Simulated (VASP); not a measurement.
# LuTeBr: single point with PBE+D3(BJ)

Slab: LuTeBr, a slab with vacuum.

```
Lu Te Br
1.0
     4.34032    0.00000    0.00000
    -2.17016    3.57984    0.00000
     0.00000    0.00000   32.00000
Lu Te Br
1 1 1
Direct
  0.99759 0.99519 0.50098
  0.33751 0.67501 0.55105
  0.66490 0.32980 0.44797
```

The cell was built by a generator and needn't be a form met in nature.

The cell isn't the ideal one: strain along x +0.050, atoms relaxed.

```yaml
Program: VASP 6.6.1
Task: single point
Functional: PBE
Dispersion: D3(BJ)
Potentials_or_basis: VASP PAW PBE potentials, release 64 (Lu, Te, Br)
Cutoff: 520 eV
k_mesh: 9 × 9 × 1
Occupations: gaussian, width 0.02 eV
Spin: no spin polarisation
Dipole_correction: yes
Further_INCAR_settings: ALGO = Fast; EDIFF = 1e-07; NBANDS = 26
```

The largest force is 0.028 eV/Å, the band gap on the k mesh is 1.89 eV, indirect (least direct gap 2.38 eV) and the dispersion energy per atom is -0.218 eV.

Forces in eV/Å, atoms in the order of the input:
```
Lu   0.000 -0.004 -0.011
Te   0.000  0.001  0.028
Br   0.000  0.003 -0.017
```

Levels at points of the mesh, in eV from the valence-band top:
| k point | band 17 | band 18 | band 19 | band 20 | band 21 | band 22 |
| --- | --- | --- | --- | --- | --- | --- |
| (0.00, 0.00, 0.00) | -1.21 | -0.26 | 0.00 | 2.42 | 2.56 | 2.87 |

Run time: 13 min on 1 thread of Intel(R) Xeon(R) 6975P-C (Granite Rapids), with other jobs on the host, peak memory 0.82 GiB.

Caveat: spin-orbit coupling is left out, which moves the levels of the heavy elements.
